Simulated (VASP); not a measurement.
OSZICAR of a VASP run on GaN (zinc blende):

File OSZICAR:
```
       N       E                     dE             d eps       ncg     rms          rms(c)
DAV:   1     0.902621226888E+02    0.90262E+02   -0.98131E+03  5644   0.245E+03
DAV:   2    -0.646271861763E+01   -0.96725E+02   -0.90755E+02  6006   0.360E+02
DAV:   3    -0.139343160295E+02   -0.74716E+01   -0.74216E+01  6020   0.903E+01
DAV:   4    -0.140637412672E+02   -0.12943E+00   -0.12931E+00  6475   0.128E+01
DAV:   5    -0.140657095824E+02   -0.19683E-02   -0.19683E-02  5962   0.139E+00    0.760E+00
DAV:   6    -0.121176457253E+02    0.19481E+01   -0.61216E+00  8215   0.476E+01    0.269E+00
DAV:   7    -0.121246365090E+02   -0.69908E-02   -0.33792E-01  5345   0.826E+00    0.177E+00
DAV:   8    -0.121211890532E+02    0.34475E-02   -0.80266E-02  6198   0.440E+00    0.869E-01
DAV:   9    -0.121153122322E+02    0.58768E-02   -0.22043E-02  7977   0.356E+00    0.218E-01
DAV:  10    -0.121157197011E+02   -0.40747E-03   -0.16544E-03  5563   0.611E-01    0.909E-02
DAV:  11    -0.121156419460E+02    0.77755E-04   -0.29817E-04  7925   0.339E-01    0.833E-03
DAV:  12    -0.121156475118E+02   -0.55658E-05   -0.28451E-05  5870   0.721E-02    0.734E-03
DAV:  13    -0.121156473580E+02    0.15375E-06   -0.14103E-06  5199   0.116E-02
   1 F= -.12115647E+02 E0= -.12115647E+02  d E =-.191511E-16
```

**Question.** Which electronic solver shows in the log?

**Answer.** It is blocked Davidson (ALGO = Normal, or the opening steps of other solvers). The INCAR had ALGO = Normal.

**Question.** Can the final energy be trusted as converged?

**Answer.** The run converged. It stopped with EDIFF = 1E-6, NELM = 100 (PBE GGA, plane waves, VASP's PBE PAW potentials (set 64)).

The compound is GaN in the zinc blende structure, a metastable form; wurtzite is the usual one. The cell was not relaxed at this level, atoms are displaced from their ideal sites.
